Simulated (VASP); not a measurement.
Computed with PBEsol GGA, VASP's PBE PAW potentials (set 64) (plane waves; VASP 6.6.1).

VASP input:

**KPOINTS**
```
Automatic mesh
0
gamma
  6 6 4
0 0 0
```

### POSCAR
```
CdS
4.168840
  1.0000000000   0.0000000000   0.0000000000
 -0.5000000000   0.8660253212   0.0000000000
  0.0000000000   0.0000000000   1.6262605425
Cd S
2 2
Cart
  0.4845470000   0.3142771250   0.8011398523
 -0.0192305000   0.5522669454   0.0073832229
  0.5174220000   0.3102449111   1.4520799071
  0.0172615000   0.5552616610   0.5918580093
```

INCAR:
```
ALGO  =  Normal
ENCUT  =  300
GGA  =  PS   # PBEsol
LASPH  =  T   # aspherical one-centre terms
EDIFF  =  1E-6
LREAL  =  F
LCHARG  =  F
LMAXMIX  =  4
LWAVE  =  F
PREC  =  Accurate
SIGMA  =  0.02
ISIF  =  2
SYSTEM  =  CdS
NELM  =  100
ISMEAR  =  -1
```

POTCAR, in this order: Cd S (PBE.64 set). Program: vasp_std.

The run wrote:

### OUTCAR
```
 ion  position               nearest neighbor table
   1  0.666  0.363  0.493-   4 2.36   4 2.59   3 2.72   4 2.75
   2  0.300  0.638  0.005-   3 2.31   4 2.44   3 2.57   3 2.71
   3  0.697  0.358  0.893-   2 2.31   2 2.57   2 2.71   1 2.72
   4  0.338  0.641  0.364-   1 2.36   2 2.44   1 2.59   1 2.75
  LATTYP: Found a hexagonal cell.
 ALAT       =     4.1688400000
 C/A-ratio  =     1.6262605425
 Subroutine PRICEL returns:
 Original cell was already a primitive cell.
 Subroutine GETGRP returns: Found  1 space group operations
The static configuration has the point symmetry C_1 .
The dynamic configuration has the point symmetry C_1 .
 Subroutine INISYM returns: Found  1 space group operations
 Subroutine IBZKPT returns following result:
 Found     76 irreducible k-points:

 Following reciprocal coordinates:
            Coordinates               Weight
  0.000000  0.000000  0.000000      1.000000
  0.166667  0.000000  0.000000      2.000000
  0.000000  0.166667  0.000000      2.000000
 -0.166667  0.166667  0.000000      2.000000
  0.333333  0.000000  0.000000      2.000000
  0.000000  0.333333  0.000000      2.000000
...
```

### OSZICAR
```
       N       E                     dE             d eps       ncg     rms          rms(c)
DAV:   1     0.172996991789E+03    0.17300E+03   -0.13362E+04  3432   0.971E+02
DAV:   2    -0.572238218036E+01   -0.17872E+03   -0.17558E+03  3826   0.284E+02
DAV:   3    -0.141664788789E+02   -0.84441E+01   -0.84195E+01  4064   0.628E+01
DAV:   4    -0.142518691937E+02   -0.85390E-01   -0.85364E-01  3800   0.627E+00
DAV:   5    -0.142533498435E+02   -0.14806E-02   -0.14806E-02  4148   0.784E-01    0.122E+01
DAV:   6    -0.132043958250E+02    0.10490E+01   -0.25818E+00  4364   0.175E+01    0.933E+00
DAV:   7    -0.131799579548E+02    0.24438E-01   -0.83922E-01  4076   0.543E+00    0.378E+00
DAV:   8    -0.131693104090E+02    0.10648E-01   -0.14141E-01  3780   0.390E+00    0.540E-01
DAV:   9    -0.131673362411E+02    0.19742E-02   -0.22817E-02  3862   0.193E+00    0.147E-01
DAV:  10    -0.131673376096E+02   -0.13685E-05   -0.11946E-03  3872   0.343E-01    0.879E-02
DAV:  11    -0.131673726825E+02   -0.35073E-04   -0.13005E-04  3980   0.827E-02    0.605E-02
DAV:  12    -0.131674334443E+02   -0.60762E-04   -0.92742E-05  3548   0.913E-02    0.234E-02
DAV:  13    -0.131674347673E+02   -0.13230E-05   -0.22229E-05  4120   0.272E-02    0.132E-02
DAV:  14    -0.131674345514E+02    0.21596E-06   -0.12477E-06  2434   0.746E-03
   1 F= -.13167435E+02 E0= -.13167435E+02  d E =-.499781E-11
```

File OUTCAR:
```
------------------------ aborting loop because EDIFF is reached ----------------------------------------
  FORCE on cell =-STRESS in cart. coord.  units (eV):
  Direction    XX          YY          ZZ          XY          YZ          ZX
  --------------------------------------------------------------------------------------
  Total        2.8009040     -1.6013005     -0.0599022      0.3771792      0.1728590      1.9217283
  in kB       43.9787015    -25.1429963     -0.9405609      5.9223206      2.7141642     30.1742280
  external PRESSURE =       5.9650481 kB  Pullay stress =       0.0000000 kB
  volume of cell :      102.04
      direct lattice vectors                 reciprocal lattice vectors
     4.168840000  0.000000000  0.000000000     0.239874881  0.138491840  0.000000000
    -2.084420000  3.610321000  0.000000000     0.000000000  0.276983681  0.000000000
     0.000000000  0.000000000  6.779620000     0.000000000  0.000000000  0.147500892
  FREE ENERGIE OF THE ION-ELECTRON SYSTEM (eV)
  ---------------------------------------------------
  free  energy   TOTEN  =       -13.1674345514 eV

  energy  without entropy=      -13.1674345514  energy(sigma->0) =      -13.16743455
```
(Selected blocks of OUTCAR.)

At this cut-off the stress carries a Pulay error, which pulls relaxed volumes low.

The structure comes from a computed database's CdS entry; how it stands against other phases isn't given here. The cell was not relaxed at this level.
